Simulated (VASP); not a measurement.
Level of theory: PBEsol GGA, VASP's PBE PAW potentials (set 64) (plane waves; VASP).

Gaps are without spin-orbit coupling.

| Property | Value |
|---|---|
| volume per atom | 16.91 Å³/atom |
| band gap (over mesh and band path) | 3.15 eV |
| smallest direct gap (over mesh and band path) | 3.24 eV |
| Hill bulk modulus | 93.7 GPa |
| Hill shear modulus | 60.2 GPa |

Q: Which relaxed crystal gives these values?
A. RuSi, P2_13 (198)
B. ZrO2, P2_1/c (14)
C. CdTe, F-43m (216)
D. SrO, Fm-3m (225)

A: D, SrO, Fm-3m (225)
